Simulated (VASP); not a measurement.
Wanted: the native input for a VASP 6.6.1 run.

| Item | Value |
| --- | --- |
| Task | single point |
| Functional | PBE |
| Potentials or basis | VASP PAW PBE potentials, release 64 (Br, Be) |
| Cutoff | 520 eV |
| k mesh | 3 × 3 × 1 |
| Occupations | methfessel-paxton, width 0.15 eV |
| Spin | no spin polarisation |
| Dipole correction | no |
| Further INCAR settings | ALGO = Normal; EDIFF = 1e-06; NBANDS = 25 |

The structure of BeBr2 lies in POSCAR:

```
BeBr2
1.0
   -5.8695510000      0.0000000000      0.0000000000
   -2.7882030000      5.7070990000      0.0000000000
    0.0000000000      0.0000000000    -16.3783710000
Br Be
4 2
Direct
    0.7966534620      0.0725918720      0.9156020461
    0.3496392697      0.7206969776      0.9822504937
    0.0496322752      0.5082853828      0.8333574200
    0.3014930079      0.8453564587      0.7651094239
    0.1073832471      0.8273732416      0.8821681961
    0.2363053589      0.5812760564      0.7484735204
```

The cell was built by a generator and needn't be a form met in nature.

These files were run (other wordings do the same):

INCAR

```
ALGO = Normal
EDIFF = 1E-6
ENCUT = 520
GGA = PE
ISIF = 2
ISMEAR = 1
LASPH = True
LCHARG = False
LREAL = False
LWAVE = False
NBANDS = 25
NELM = 100
PREC = Accurate
SIGMA = 0.15
```

KPOINTS

```
k-points
0
Gamma
  3 3 1
```

Potentials or basis: VASP PAW PBE potentials, release 64 (Br, Be).

The run is started by

```sh
$ cat potpaw_PBE.64/Br/POTCAR potpaw_PBE.64/Be/POTCAR > POTCAR
$ mpirun -np 1 vasp_std > vasp.out
```

Results of the run:

```yaml
Largest_force: 3.028 eV/Å
Band_gap_on_the_k_mesh: 0.55 eV, direct
```

It took 2.5 min on 1 thread of Intel(R) Xeon(R) Platinum 8488C (Sapphire Rapids) (shared host), peak memory 0.57 GiB.
